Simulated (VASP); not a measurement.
Here is the system:

```xyz
5
Lattice="2.7602 0.0000 0.0000 -0.9201 2.6023 0.0000 0.0000 0.0000 26.3974" Properties=species:S:1:pos:R:3 pbc="T T T"
W      0.9201     1.3012     8.6913
W      0.0000     0.0000    10.9450
W      0.9201     1.3012    13.1987
W      0.0000     0.0000    15.4524
W      0.9201     1.3012    17.7061
```

Level of theory: PBE GGA, VASP's PBE PAW potentials (set 64) (plane waves; VASP 6.6.1). Settings: PREC = Normal, EDIFF = 1E-5, 400 eV cut-off, 11×11×1 Γ-centred mesh, first-order Methfessel-Paxton smearing of 0.10 eV, potentials W_sv.

**Question.** The ions are relaxed. Which structure does the run end with?

**Answer.** 
```xyz
5
Lattice="2.7602 0.0000 0.0000 -0.9201 2.6023 0.0000 0.0000 0.0000 26.3974" Properties=species:S:1:pos:R:3 pbc="T T T"
W      0.9201     1.3012     8.7748
W      1.8401     2.6023    10.9443
W      0.9201     1.3012    13.1987
W      0.0000     0.0000    15.4531
W      0.9201     1.3012    17.6226
```

**Question.** How much energy does the relaxation gain?

**Answer.** The energy (σ→0) changes by -11.2 meV/atom, in 6 ionic steps.

The cell is a thin slab with vacuum, built from W (bcc): (110) face.
